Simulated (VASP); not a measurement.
The system is ZnHgO2.

```
Zn Hg O
1.0
     1.68550    0.97312    5.92970
    -1.68550    0.97312    5.92970
     0.00000   -1.94625    5.92970
Zn Hg O
1 1 2
Direct
  0.99904 0.99904 0.99904
  0.49213 0.49213 0.49213
  0.36750 0.36750 0.36750
  0.89132 0.89132 0.89132
```

The cell was built by a generator and needn't be a form met in nature.

The cell isn't the ideal one: biaxial_xy strain +1.2%.

Base run:

* Program: VASP 6.6.1
* Functional: r2SCAN
* Potentials or basis: VASP PAW PBE potentials, release 64 (Zn, Hg, O)
* Cutoff: 520 eV
* k mesh: 10 × 10 × 10
* Occupations: fermi-dirac, width 0.02 eV
* Spin: no spin polarisation

Its results: band gap on the k mesh none (metal or under the smearing width); pressure -1.2 GPa; largest force 0.065 eV/Å.

The run is repeated on the same cell with these changes: functional from r2SCAN to PBE; further incar settings from ALGO = Normal; EDIFF = 1e-07; NBANDS = 26 to ALGO = Fast; EDIFF = 1e-06; NBANDS = 26. What comes out?

Band gap on the k mesh none (metal or under the smearing width); pressure 3.4 GPa; largest force 0.129 eV/Å.

Caveats: the PAW data sets were made with another functional, which shifts forces and pressure a little (some runs).

Wall-clock times with 4 atoms in the input: PBE single point, 3.8 min; r2SCAN single point, 12 min. They ran on one MPI rank of Intel Xeon 6975P-C (Granite Rapids). Launch command: `mpirun -np 1 vasp_std > vasp.out`. Each time covers all that its run computed. The hosts were shared with other jobs.
